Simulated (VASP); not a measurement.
VASP runs on Hf (space group P6_3/mmc) share one base input (PBE GGA, plane waves, VASP's PBE PAW potentials (set 64)) and change the settings named in each case.

### KPOINTS
```
K-points
0
G
 16 16 9
```

**POSCAR**
```
Hf
1.0
  3.2201540000   0.0000000000   0.0000000000
 -1.6100770000   2.7887350000   0.0000000000
  0.0000000000   0.0000000000   5.0889320000
Hf
2
Cartesian
 -0.0000016101   1.8591575962   1.2722330000
  1.6100786101   0.9295774038   3.8166990000
```

**INCAR**
```
ALGO = Normal
EDIFF = 1E-6
ENCUT = 300
GGA = PE
ISIF = 2
ISMEAR = 0
LASPH = .True.
LCHARG = .False.
LMAXMIX = 6
LREAL = .False.
LWAVE = .False.
NELM = 100
PREC = Accurate
SIGMA = 0.136
SYSTEM = Hf
```

POTCAR, in this order: Hf_pv (PBE.64 set). Program: vasp_std.

```json
[
 {"change": "base run", "E(σ→0) (eV/atom)": "-9.9194", "pressure (GPa)": "-2.22", "−TS (eV)": "-0.0142"},
 {"change": "GGA = PS", "E(σ→0) (eV/atom)": "-10.4750", "pressure (GPa)": "-6.45", "−TS (eV)": "-0.0144"},
 {"change": "GGA_COMPAT = .FALSE., LNONCOLLINEAR = .TRUE., LSORBIT = .TRUE., MAGMOM = 0.0 0.0 0.0 0.0 0.0 0.0, program vasp_ncl", "E(σ→0) (eV/atom)": "-10.5987", "pressure (GPa)": "-2.52", "−TS (eV)": "-0.0146"},
 {"change": "KPOINTS 3×3×2 Γ-centred mesh", "E(σ→0) (eV/atom)": "-9.9476", "pressure (GPa)": "-2.55", "−TS (eV)": "-0.0047"}
]
```
 Energies of different potentials or functionals have different zeros. At this cut-off the stress carries a Pulay error, which pulls relaxed volumes low.

The structure comes from a computed database's Hf entry; how it stands against other phases isn't given here. The cell was not relaxed at this level, and it may have been scaled.
